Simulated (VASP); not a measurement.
# LuP in VASP 6.6.1, single-point calculation

INCAR

```
LCHARG = .FALSE.
NELM = 81
NBANDS = 14
LREAL = .FALSE.
LWAVE = .FALSE.
IBRION = -1
NSW = 0
EDIFF = 1E-7
SIGMA = 0.05
LASPH = .TRUE.
ENCUT = 520
ISIF = 2
METAGGA = MBJ
PREC = Accurate
ISMEAR = 2
```

KPOINTS

```
KPOINTS created by Atomic Simulation Environment
0
Gamma
8 8 8
0 0 0
```

POSCAR

```
Lu P
 1.0000000000000000
     0.0000000000000000    3.0687482069316721    3.0687482069316721
     3.0687482069316721    0.0000000000000000    3.0687482069316721
     3.0687482069316721    3.0687482069316721    0.0000000000000000
 Lu  P
   1   1
Cartesian
  0.0000000000000000  0.0000000000000000 -0.0000000000000000
  1.5343741034658360  1.5343741034658360  1.5343741034658360
```

The recommended PBE PAW datasets give the neutral cell 14 valence electrons.

Command

```
mpirun -np 1 vasp_std
```

OSZICAR

```
N       E                     dE             d eps       ncg     rms          rms(c)
DAV:   1     0.819325516181E+03    0.81933E+03   -0.61589E+03  1218   0.984E+02
DAV:   2     0.767325866439E+03   -0.52000E+02   -0.48594E+02  1404   0.374E+02
DAV:   3     0.765207841884E+03   -0.21180E+01   -0.21105E+01  1308   0.500E+01
DAV:   4     0.765191093802E+03   -0.16748E-01   -0.16772E-01  1136   0.323E+00
DAV:   5     0.765190809383E+03   -0.28442E-03   -0.25081E-03  1228   0.362E-01    0.215E+01
DAV:   6     0.766267277446E+03    0.10765E+01   -0.26422E+00  1386   0.289E+01    0.127E+01
DAV:   7     0.766510646277E+03    0.24337E+00   -0.84836E-01  1360   0.626E+00    0.455E+00
DAV:   8     0.766754597353E+03    0.24395E+00   -0.10498E-01  1264   0.386E+00    0.125E+00
DAV:   9     0.766782435410E+03    0.27838E-01   -0.25450E-02  1350   0.132E+00    0.130E+00
DAV:  10     0.766789594220E+03    0.71588E-02   -0.16374E-03  1306   0.262E-01    0.128E+00
...
DAV:  46     0.767072434876E+03    0.59030E-03   -0.24760E-07  1302   0.347E-03    0.874E-04
DAV:  47     0.767072744099E+03    0.30922E-03   -0.58363E-08   508   0.193E-03    0.200E-04
DAV:  48     0.767072769279E+03    0.25180E-04   -0.12972E-08   478   0.238E-03    0.438E-04
DAV:  49     0.767072793051E+03    0.23772E-04   -0.39724E-09   436   0.201E-03    0.319E-04
DAV:  50     0.767072800863E+03    0.78121E-05   -0.32673E-09   436   0.157E-03    0.326E-04
DAV:  51     0.767072837192E+03    0.36329E-04   -0.42980E-09   436   0.208E-03    0.125E-04
DAV:  52     0.767072908055E+03    0.70862E-04   -0.13150E-08   430   0.109E-03    0.171E-04
DAV:  53     0.767072956230E+03    0.48176E-04   -0.43164E-09   412   0.238E-03    0.290E-04
DAV:  54     0.767072956279E+03    0.49007E-07   -0.31340E-09   424   0.108E-03
   1 F= 0.76707296E+03 E0= 0.76707294E+03  d E =0.790127E-04
```

It converged. Results: gap between bands v and c on the k mesh 2.61 eV; least direct gap on the k mesh 2.61 eV. Band v is the last that the valence electrons fill when counted band by band, and c is the next.

The MBJ potential has no energy functional, so only its levels carry meaning.

On sound settings PBE gives a gap of 1.70 eV on its mesh and a pressure of 0.7 GPa for the intended cell.

The run took about 2.3 min on one core of a shared host (Intel Xeon Platinum 8488C) and held 0.2 GiB at most.
